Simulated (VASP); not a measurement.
OSZICAR of a VASP run on Gd (hcp):

**OSZICAR**
```
       N       E                     dE             d eps       ncg     rms          rms(c)
DAV:   1    -0.445442880162E+02   -0.44544E+02   -0.92972E+03  2730   0.129E+03
DAV:   2    -0.929279075146E+02   -0.48384E+02   -0.47324E+02  2915   0.247E+02
DAV:   3    -0.948001816053E+02   -0.18723E+01   -0.17656E+01  3742   0.285E+01
DAV:   4    -0.948492356561E+02   -0.49054E-01   -0.48594E-01  3659   0.427E+00
DAV:   5    -0.948515627753E+02   -0.23271E-02   -0.23091E-02  4321   0.571E-01    0.264E+01
DAV:   6    -0.921079192435E+02    0.27436E+01   -0.85827E-01  3571   0.894E+00    0.145E+01
DAV:   7    -0.906642085758E+02    0.14437E+01   -0.61623E-01  3165   0.794E+00    0.199E+00
DAV:   8    -0.917005333100E+02   -0.10363E+01   -0.60484E-01  2975   0.657E+00    0.300E+00
DAV:   9    -0.917720762466E+02   -0.71543E-01   -0.15295E-01  2840   0.565E+00    0.116E+00
DAV:  10    -0.917723043130E+02   -0.22807E-03   -0.15748E-02  3285   0.174E+00    0.102E+00
DAV:  11    -0.917857916686E+02   -0.13487E-01   -0.30740E-03  3140   0.689E-01    0.686E-01
DAV:  12    -0.917857245732E+02    0.67095E-04   -0.15676E-01  2730   0.542E+00    0.496E-01
DAV:  13    -0.917787655849E+02    0.69590E-02   -0.58329E-02  2770   0.325E+00    0.170E-01
DAV:  14    -0.917807132211E+02   -0.19476E-02   -0.31847E-02  2755   0.221E+00    0.513E-01
DAV:  15    -0.917792633241E+02    0.14499E-02   -0.99722E-04  3155   0.376E-01    0.406E-01
DAV:  16    -0.917818104386E+02   -0.25471E-02   -0.16862E-03  2775   0.569E-01    0.313E-01
DAV:  17    -0.917822961381E+02   -0.48570E-03   -0.17350E-04  4079   0.149E-01    0.291E-01
DAV:  18    -0.917835698708E+02   -0.12737E-02   -0.44211E-04  2775   0.287E-01    0.307E-01
DAV:  19    -0.917796890678E+02    0.38808E-02   -0.70350E-03  2730   0.112E+00    0.410E-02
DAV:  20    -0.917795878838E+02    0.10118E-03   -0.44537E-04  2825   0.263E-01    0.311E-02
DAV:  21    -0.917797724105E+02   -0.18453E-03   -0.12451E-04  2805   0.150E-01    0.464E-02
DAV:  22    -0.917797475991E+02    0.24811E-04   -0.86958E-06  3963   0.310E-02    0.405E-02
DAV:  23    -0.917793677166E+02    0.37988E-03   -0.85255E-04  2730   0.375E-01    0.439E-02
DAV:  24    -0.917793473603E+02    0.20356E-04   -0.13410E-04  2760   0.145E-01    0.268E-02
DAV:  25    -0.917793373635E+02    0.99968E-05   -0.73482E-05  2770   0.126E-01    0.184E-02
DAV:  26    -0.917793326883E+02    0.46753E-05   -0.51451E-06  3360   0.318E-02    0.170E-02
DAV:  27    -0.917793284426E+02    0.42457E-05   -0.16240E-06  2830   0.164E-02    0.147E-02
DAV:  28    -0.917793234374E+02    0.50052E-05   -0.16656E-05  2750   0.592E-02    0.708E-03
DAV:  29    -0.917793250595E+02   -0.16221E-05   -0.49319E-06  2800   0.312E-02    0.477E-03
DAV:  30    -0.917793279733E+02   -0.29137E-05   -0.40526E-07  3040   0.831E-03    0.435E-03
DAV:  31    -0.917793283859E+02   -0.41264E-06   -0.54137E-08  1655   0.310E-03    0.429E-03
DAV:  32    -0.917793299849E+02   -0.15990E-05   -0.13440E-07  1939   0.503E-03    0.365E-03
DAV:  33    -0.917793314492E+02   -0.14643E-05   -0.35551E-07  2808   0.655E-03    0.295E-03
DAV:  34    -0.917793326567E+02   -0.12075E-05   -0.68486E-07  2755   0.118E-02    0.131E-03
DAV:  35    -0.917793320892E+02    0.56757E-06   -0.34952E-07  2750   0.818E-03    0.733E-04
DAV:  36    -0.917793316512E+02    0.43796E-06   -0.38047E-08  1430   0.270E-03    0.468E-04
DAV:  37    -0.917793319629E+02   -0.31168E-06   -0.23780E-08  1395   0.220E-03    0.410E-04
DAV:  38    -0.917793319445E+02    0.18450E-07   -0.58170E-08  1400   0.338E-03
   1 F= -.91779332E+02 E0= -.91779332E+02  d E =0.000000E+00
       N       E                     dE             ncg
```

### Question
Which electronic solver shows in the log?

### Answer
It is blocked Davidson (ALGO = Normal, or the opening steps of other solvers). The INCAR had ALGO = Normal.

### Question
Can the final energy be trusted as converged?

### Answer
The run converged. It stopped with EDIFF = 1E-7, NELM = 100 (SCAN meta-GGA, plane waves, VASP's PBE PAW potentials (set 64)). The 4f electrons are frozen in the core of the lanthanide potential, so the 4f levels and their magnetism are missing. The run was also not spin-polarised, while real Gd is a ferromagnetic metal, so the converged energy is that of a non-magnetic model.

The compound is Gd in the hcp structure. It was relaxed first.
